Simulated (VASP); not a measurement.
Input:

```xyz
2
Lattice="0.0000 2.5072 2.5072 2.5072 0.0000 2.5072 2.5072 2.5072 0.0000" Properties=species:S:1:pos:R:3 pbc="T T T"
Eu     0.0000     0.0000     0.0000
O      2.5072     2.5072     2.5072
```

Method: r2SCAN+rVV10, VASP's PBE PAW potentials (set 64) (plane waves; VASP). Numerical set-up: 520 eV cut-off, 9×9×9 Γ-centred mesh, Gaussian smearing of 0.050 eV, potentials Eu_2 O.

The 4f electrons are frozen in the core of the lanthanide potential, so 4f levels, which can set the real gap, and their magnetism are missing.

**Question.** Estimate the energy per atom (σ→0), pressure.

**Answer.** 
- energy per atom (σ→0) = -19.907 eV/atom
- pressure = -6.58 GPa

Total energies compare only between runs with the same potentials, cut-off and functional.

The compound is EuO in the rock salt structure. This cell is one point of a volume scan, at 1.06 of the reference volume.
